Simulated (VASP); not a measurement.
These are PW91 GGA, VASP's PBE PAW potentials (set 64) (plane waves; VASP) values and carry that method's errors.

VASP input:

File POSCAR:
```
TaC
1.0
  0.0000000000   2.2428400624   2.2428400624
  2.2428400624   0.0000000000   2.2428400624
  2.2428400624   2.2428400624   0.0000000000
Ta C
1 1
direct
  0.0000000000   0.0000000000   0.0000000000
  0.5000000000   0.5000000000   0.5000000000
```

### INCAR
```
! general
SYSTEM  = TaC
PREC    = Accurate
ENCUT   = 520   ! plane-wave cut-off (eV)
LREAL   = .FALSE.
LASPH   = .TRUE.   ! aspherical one-centre terms
ICHARG  = 11

! electronic loop
EDIFF   = 1E-7
NELM    = 100
ALGO    = Normal
LMAXMIX = 6   ! l cut-off of mixed one-centre charges

! smearing
ISMEAR  = 0   ! Gaussian
SIGMA   = 0.05

! functional
GGA     = 91

! output
LWAVE   = .FALSE.
LCHARG  = .FALSE.
LORBIT  = 11   ! lm-projected
```

### KPOINTS
```
k-points along high-symmetry lines
15
Line-mode
Reciprocal
  0.000000   0.000000   0.000000 ! GAMMA
  0.500000   0.000000   0.500000 ! X

  0.500000   0.000000   0.500000 ! X
  0.625000   0.250000   0.625000 ! U

  0.375000   0.375000   0.750000 ! K
  0.000000   0.000000   0.000000 ! GAMMA

  0.000000   0.000000   0.000000 ! GAMMA
  0.500000   0.500000   0.500000 ! L

  0.500000   0.500000   0.500000 ! L
  0.500000   0.250000   0.750000 ! W

  0.500000   0.250000   0.750000 ! W
  0.500000   0.000000   0.500000 ! X
```

POTCAR, in this order: Ta_pv C (PBE.64 set). Program: vasp_std. Read from the step before: CHGCAR.

The resulting files:

**OUTCAR**
```
 ion  position               nearest neighbor table
   1  0.000  0.000  0.000-   2 2.24   2 2.24   2 2.24   2 2.24   2 2.24   2 2.24
   2  0.500  0.500  0.500-   1 2.24   1 2.24   1 2.24   1 2.24   1 2.24   1 2.24
  LATTYP: Found a face centered cubic cell.
 ALAT       =     4.4856801248
 Subroutine PRICEL returns:
 Original cell was already a primitive cell.
 Subroutine GETGRP returns: Found 48 space group operations
The static configuration has the point symmetry O_h .
The dynamic configuration has the point symmetry O_h .
 Subroutine INISYM returns: Found 48 space group operations
   k-points           NKPTS =     90   k-points in BZ     NKDIM =     90   number of bands    NBANDS=     11
   number of dos      NEDOS =    301   number of ions     NIONS =      2
   total plane-waves  NPLWV =  13824
   dimension x,y,z NGX =    24 NGY =   24 NGZ =   24
   dimension x,y,z NGXF=    48 NGYF=   48 NGZF=   48
   ions per type =               1   1
   PREC   = accura    normal or accurate (medium, high low for compatibility)
   ISTART =      0    job   : 0-new  1-cont  2-samecut
   ICHARG =     11    charge: 1-file 2-atom 10-const
   ISPIN  =      1    spin polarized calculation?
   LNONCOLLINEAR =      F non collinear calculations
   LSORBIT =      F    spin-orbit coupling
   INIWAV =      1    electr: 0-lowe 1-rand  2-diag
   ENCUT  =  520.0 eV  38.22 Ry    6.18 a.u.   5.90  5.90  5.90*2*pi/ulx,y,z
   NELM   =    100;   NELMIN=  2; NELMDL= -5     # of ELM steps
   EDIFF  = 0.1E-06   stopping-criterion for ELM
   LREAL  =      F    real-space projection
   NLSPLINE    = F    spline interpolate recip. space projectors
   LMAXMIX     =    6 max onsite mixed and CHGCAR
   VOSKOWN=      0    Vosko Wilk Nusair interpolation
   EDIFFG = 0.1E-05   stopping-criterion for IOM
   NSW    =      0    number of steps for IOM
   NBLOCK =      1;   KBLOCK =      1    inner block; outer block
   IBRION =     -1    ionic relax: 0-MD 1-quasi-New 2-CG
   NFREE  =      0    steps in history (QN), initial steepest desc. (CG)
   ISIF   =      2    stress and relaxation
   ISYM   =      2    0-nonsym 1-usesym 2-fastsym
   TEIN   =    0.0    initial temperature
   TEBEG  =    0.0;   TEEND  =   0.0 temperature during run
   SMASS  =  -3.00    Nose mass-parameter (am)
   PSTRESS=    0.0 pullay stress
   NELECT =      15.0000    total number of electrons
   EFERMI =   0.00;   METHOD = LEGACY
   ISMEAR =     0;   SIGMA  =   0.05  broadening in eV -4-tet -1-fermi 0-gaus
   IALGO  =     38    algorithm
   LDIAG  =      T    sub-space diagonalisation (order eigenvalues)
   IMIX   =      4    mixing-type and parameters
     AMIX     =   0.40;   BMIX     =  1.00
     AMIX_MAG =   1.60;   BMIX_MAG =  1.00
     AMIN     =   0.10
   GGA     = 91    functional components
   VOSKOWN =     0    Vosko Wilk Nusair interpolation
   LHFCALC =     F    Hartree Fock is set to
   LHFONE  =     F    Hartree Fock one center treatment
   AEXX    =    0.0000 exact exchange contribution
   IVDW    =     0    specifies the selected vdW correction
   LEPSILON=     F    determine dielectric tensor
   LRPA    =     F    only Hartree local field effects (RPA)
  energy-cutoff  :      520.00
  volume of cell :       22.56
      direct lattice vectors                 reciprocal lattice vectors
     0.000000000  2.242840062  2.242840062    -0.222931634  0.222931634  0.222931634
     2.242840062  0.000000000  2.242840062     0.222931634 -0.222931634  0.222931634
     2.242840062  2.242840062  0.000000000     0.222931634  0.222931634 -0.222931634
 k-point     1 :   0.0000 0.0000 0.0000  plane waves:     609
 k-point     2 :   0.0357 0.0000 0.0357  plane waves:     609
 k-point     3 :   0.0714 0.0000 0.0714  plane waves:     601
 k-point     4 :   0.1071 0.0000 0.1071  plane waves:     597
 k-point     5 :   0.1429 0.0000 0.1429  plane waves:     597
 k-point     6 :   0.1786 0.0000 0.1786  plane waves:     596
 k-point     7 :   0.2143 0.0000 0.2143  plane waves:     592
 k-point     8 :   0.2500 0.0000 0.2500  plane waves:     592
 k-point     9 :   0.2857 0.0000 0.2857  plane waves:     600
 k-point    10 :   0.3214 0.0000 0.3214  plane waves:     612
...
```

File OSZICAR:
```
       N       E                     dE             d eps       ncg     rms          rms(c)
DAV:   1     0.798270734519E+02    0.79827E+02   -0.84980E+03  1988   0.134E+03
DAV:   2    -0.161775151053E+02   -0.96005E+02   -0.92570E+02  2286   0.312E+02
DAV:   3    -0.191283859830E+02   -0.29509E+01   -0.27337E+01  2502   0.472E+01
DAV:   4    -0.192281394980E+02   -0.99754E-01   -0.86733E-01  2395   0.578E+00
DAV:   5    -0.192301775839E+02   -0.20381E-02   -0.20124E-02  2567   0.655E-01
DAV:   6    -0.192302192287E+02   -0.41645E-04   -0.41639E-04  2382   0.873E-02
DAV:   7    -0.192302210561E+02   -0.18275E-05   -0.18268E-05  2607   0.133E-02
DAV:   8    -0.192302211136E+02   -0.57458E-07   -0.57746E-07  1977   0.226E-03
   1 F= -.19230221E+02 E0= -.19229813E+02  d E =-.816652E-03
```

**OUTCAR**
```
 val. band max:        7.4831191068   @ k =   0.0357   0.0357   0.0357

 cond. band min:       7.5451284197   @ k =   0.5000   0.1250   0.6250



 k-point     1 :       0.0000    0.0000    0.0000
  band No.  band energies     occupation
      1     -26.8055      2.00000
      2     -26.8055      2.00000
      3     -26.8055      2.00000
      4      -6.4551      2.00000
      5       6.8665      2.00000
      6       6.8665      2.00000
      7       6.8665      2.00000
      8       7.7005      0.00000
      9       7.7005      0.00000
     10       7.7005      0.00000
     11       8.7937      0.00000

 k-point     2 :       0.0357    0.0000    0.0357
  band No.  band energies     occupation
      1     -26.8138      2.00000
      2     -26.8084      2.00000
      3     -26.8084      2.00000
      4      -6.4083      2.00000
      5       6.7006      2.00000
      6       6.7006      2.00000
      7       6.8075      2.00000
      8       7.0079      2.00000
      9       7.9301      0.00000
     10       7.9301      0.00000
     11       8.8136      0.00000

 k-point     3 :       0.0714    0.0000    0.0714
  band No.  band energies     occupation
      1     -26.8385      2.00000
      2     -26.8172      2.00000
      3     -26.8172      2.00000
      4      -6.2702      2.00000
      5       5.9931      2.00000
      6       6.4204      2.00000
      7       6.4204      2.00000
      8       6.6390      2.00000
      9       8.3982      0.00000
     10       8.3982      0.00000
     11       8.8728      0.00000

 k-point     4 :       0.1071    0.0000    0.1071
  band No.  band energies     occupation
      1     -26.8776      2.00000
      2     -26.8314      2.00000
      3     -26.8314      2.00000
      4      -6.0497      2.00000
      5       5.0108      2.00000
      6       6.1694      2.00000
      7       6.1694      2.00000
      8       6.3833      2.00000
      9       8.9523      0.00000
     10       8.9523      0.00000
...
```

The density is held fixed in this step, so its total energy and stress have no physical meaning. Unless said otherwise, spin-orbit coupling is left out, though it shifts the bands of the heavy elements here.

The compound is TaC in the rock salt structure. It was relaxed first. The electron count is odd and the run is not spin-polarised, which forces a metal.
